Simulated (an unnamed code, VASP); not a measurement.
# Si3H2C3 (SiC(111) slab, H on both faces) in two plane-wave programs, part 2 of 2

Wanted: the spread between two codes on one cell, functional and k mesh. The cell is taken from a series of runs on this material, whose earlier steps may have relaxed, scaled, displaced or heated it; both programs get it as it stands.

VASP 6.6.1 and the unnamed code.

So far: Set-up; VASP: single point, revPBE with D3(BJ); the unnamed code: single point, revPBE with D3(BJ).

**4. Comparison**

Known differences besides the potentials themselves: fixed occupations in the unnamed code, narrow Gaussian smearing in VASP; the cutoff is 420 eV in the unnamed code and 520 eV in VASP (PREC = Accurate, projectors in real space); the unnamed code makes its cores anew for this functional, VASP keeps those of its PBE data sets. Total energies have different zeros and are not compared.

Compared:

| quantity | unnamed code | VASP | difference |
| --- | --- | --- | --- |
| gap on the k mesh (eV) | 2.194 | 2.188 | +0.005 |

Forces on 10 of the 200 atoms, those with the largest forces and the largest differences (eV/Å; atoms numbered as in POSCAR):

| atom | unnamed code x, y, z | VASP x, y, z |
| --- | --- | --- |
| Si73 | 0.808, -1.447, -1.259 | 0.805, -1.444, -1.250 |
| C100 | 0.170, 0.351, 2.106 | 0.173, 0.353, 2.146 |
| C107 | -0.271, 0.784, -1.828 | -0.270, 0.782, -1.827 |
| C109 | 0.947, 0.625, 1.899 | 0.943, 0.626, 1.936 |
| C115 | 0.076, -0.479, 0.880 | 0.072, -0.479, 0.925 |
| C121 | -0.568, -0.511, 0.641 | -0.565, -0.510, 0.689 |
| C130 | -0.254, -0.445, 0.490 | -0.254, -0.441, 0.536 |
| C136 | -0.560, 0.094, 2.042 | -0.562, 0.094, 2.083 |
| C139 | -0.633, 0.651, 2.030 | -0.631, 0.646, 2.071 |
| C142 | 1.123, -0.450, 2.590 | 1.118, -0.446, 2.624 |

The forces differ by 11 meV/Å r.m.s., which is 1.8 % of the r.m.s. force of 0.631 eV/Å (both taken over all components). A gap on the mesh is an upper bound, since the band edges may lie between its points. Where the cell holds vacuum, a pressure given here is an average over it and none of the material.

**5. Outcome**

```json
{"r.m.s. force difference (single point, revPBE with D3(BJ))": "1.8 % of the r.m.s. force"}
```

What this shows: The r.m.s. force difference is 1.8 % of the r.m.s. force (single point, revPBE with D3(BJ)), within the 3 % picked in this series as the mark of a large difference. How closely two codes agree says nothing of how well the functional describes the real material.

What the underlying runs cost (revPBE+D3(BJ), Si3H2C3, 200 atoms, k-mesh 1×1×1), on shared hosts:

| program | run | cutoff | hardware | wall time |
| --- | --- | --- | --- | --- |
| VASP | SCF | 520 eV | 1 × NVIDIA H100 80GB HBM3 (shared with other runs) with 1 MPI rank × 3 threads of AMD EPYC 7R13 (Zen 3) | not given |
| unnamed code | single point | 420 eV | 4 threads of Intel Xeon Platinum 8375C at 2.90GHz (Ice Lake) | 34 s |

[Lines on the potential files, build, host, timing and source positions are cut from VASP's logs without a mark.]

[Logs are printed without paths, hosts, clocks, repeated set-up lines and the standing remarks that a program may print on its own settings, such as how far it seeks lower states.]

[Hosts, paths, dates, database ids (printed as entryN), source tags and the programs' standing remarks are cut or masked in the printed files.]

[VASP runs that did not converge can be left out without a line of their own.]
